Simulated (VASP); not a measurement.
**LiCl in VASP 6.6.1, single-point calculation**

INCAR

```
ISYM = 3
IBRION = -1
ENCUT = 520
SIGMA = 0.02
NSW = 0
LREAL = .FALSE.
LCHARG = .FALSE.
NELM = 120
EDIFF = 1E-8
LASPH = .TRUE.
ISMEAR = -1
GGA = PE
PREC = Accurate
NBANDS = 12
LWAVE = .FALSE.
ISIF = 2
```

KPOINTS

```
KPOINTS created by Atomic Simulation Environment
0
Gamma
8 8 8
0 0 0
```

POSCAR

```
Li Cl
 1.0000000000000000
    -0.1452419103000000    2.7140671991000000    2.7140671991000000
     2.7140671991000000   -0.1452419103000000    2.7140671991000000
     2.7140671991000000    2.7140671991000000   -0.1452419103000000
 Li  Cl
   1   1
Cartesian
 -0.0252339862859267 -0.0252339862859267 -0.0252339862859267
  1.3459571082609270  1.3459571082609270  1.3459571082609272
```

The recommended PBE PAW datasets give the neutral cell 10 valence electrons.

Command

```
mpirun -np 1 vasp_std
```

OSZICAR

```
N       E                     dE             d eps       ncg     rms          rms(c)
DAV:   1     0.434298480619E+02    0.43430E+02   -0.38023E+03  1560   0.744E+02
DAV:   2    -0.430303641041E+01   -0.47733E+02   -0.45863E+02  1924   0.141E+02
DAV:   3    -0.742974246732E+01   -0.31267E+01   -0.31173E+01  2080   0.380E+01
DAV:   4    -0.752974928719E+01   -0.10001E+00   -0.99980E-01  2340   0.671E+00
DAV:   5    -0.753085211244E+01   -0.11028E-02   -0.11028E-02  2144   0.690E-01
```

Standard output (part)

```
POSCAR found type information on POSCAR LiCl
 POSCAR found :  2 types and       2 ions
 LDA part: xc-table for (Slater+PW92), standard interpolation
 POSCAR, INCAR and KPOINTS ok, starting setup
 WAVECAR not read
 entering main loop
|                     _     ____    _    _    _____     _                     |
|                    | |   | |_) | | |  | | | |  __    | |                    |
|                    |_|   |  _ <  | |  | | | | |_ |   |_|                    |
|                     _    | |_) | | |__| | | |__| |    _                     |
|     internal error in CHECK_FULL_KPOINTS: KPOINTS_FULL not properly         |
|     initialised                                                             |
|     If you are not a developer, you should not encounter this problem.      |
|     Please submit a bug report.                                             |
```

VASP stopped with an error.

The run took about 13 s on one core of a shared host (Intel Xeon Platinum 8488C) and held 0.15 GiB at most.
